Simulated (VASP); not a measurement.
Here is the system:

```
CELL_PARAMETERS angstrom
      4.87305     0.00000     0.00000
      0.00000     3.65555     0.00000
      0.00000     0.00000     6.92295
ATOMIC_POSITIONS crystal
  Si 0.29080 0.25000 0.61334
  Si 0.70920 0.75000 0.38666
  Si 0.20920 0.75000 0.11334
  Si 0.79080 0.25000 0.88666
  Ni 0.45788 0.25000 0.29275
  Ni 0.54212 0.75000 0.70725
  Ni 0.04212 0.75000 0.79275
  Ni 0.95788 0.25000 0.20725
  Ni 0.32885 0.25000 0.93955
  Ni 0.67115 0.75000 0.06045
  Ni 0.17115 0.75000 0.43955
  Ni 0.82885 0.25000 0.56045
```

The numbers are results of PBE GGA, VASP's PBE PAW potentials (set 64) (plane waves; VASP), not measurements. Run with 300 eV cut-off, 6×7×4 Γ-centred mesh, first-order Methfessel-Paxton smearing of 0.050 eV, potentials Si Ni.

At this cut-off the stress carries a Pulay error, which pulls relaxed volumes low. Energy and stress use the plane-wave basis of the starting cell.

The ions, cell shape and volume are relaxed. Which structure does the run end with?

```
CELL_PARAMETERS angstrom
      4.98075     0.00000     0.00000
      0.00000     3.74097     0.00000
      0.00000     0.00000     7.07370
ATOMIC_POSITIONS crystal
  Si 0.28987 0.25000 0.61354
  Si 0.71013 0.75000 0.38646
  Si 0.21013 0.75000 0.11354
  Si 0.78987 0.25000 0.88646
  Ni 0.45838 0.25000 0.29379
  Ni 0.54162 0.75000 0.70621
  Ni 0.04162 0.75000 0.79379
  Ni 0.95838 0.25000 0.20621
  Ni 0.32887 0.25000 0.93948
  Ni 0.67113 0.75000 0.06052
  Ni 0.17113 0.75000 0.43948
  Ni 0.82887 0.25000 0.56052
```
Space group Pnma (62), at a tolerance of 0.03 Å.

How do energy and volume change from the first to the last step?

The energy (σ→0) changes by -34.1 meV/atom and the volume by +6.9 %, in 12 ionic steps.

The structure comes from a computed database's SiNi2 entry, with the cell scaled to a compressed start, so most of the volume change undoes that scaling; how it stands against other phases isn't given here. This run relaxes it. Symmetry was kept, so distortions that lower it aren't found. The run is one of a series of settings (EDIFFG = -0.01, IBRION = 2, ISIF = 3, NSW = 50 against the base run), some of them coarse on purpose. The run is not spin-polarised, so no magnetic state was tried.
